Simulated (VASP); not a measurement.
CsBr (CsCl type), at 0.96 of the tabulated volume:

```
CELL_PARAMETERS angstrom
      4.23202     0.00000     0.00000
      0.00000     4.23202     0.00000
      0.00000     0.00000     4.23202
ATOMIC_POSITIONS crystal
  Cs 0.00000 0.00000 0.00000
  Br 0.50000 0.50000 0.50000
```

The lowest empty band near Γ, direction [111], from PBE with spin-orbit coupling in VASP (PAW); its two spin partners are averaged. The gap over the points computed is 4.47 eV, and the next band on that side lies 0.20 eV away at the edge.

Numerical set-up: 400 eV cut-off, 7×7×7 Γ-centred mesh, Gaussian smearing of 0.050 eV, potentials Cs_sv Br.

```csv
distance from the edge in k (1/Å),distance in energy (meV)
0.018,4.1
0.025,7.9
0.035,15.6
0.050,31.6
```

Q: Fit E(1 + αE) = ħ²k²/2m* (ħ²/2m0 = 3.810 eV Å²) and predict the row at 0.070 1/Å.

A: The rows don't resolve α, so a parabola serves: the electron mass is m* = 0.301 m0, and so 62.0 meV. The run gave 61.5 meV, -0.5 meV from the fit.

Left out are points under 3 meV from the edge, since the levels carry 0.1 meV, and points farther than half the way to the next band.

The compound is CsBr in the CsCl type structure. The cell was not relaxed at this level.
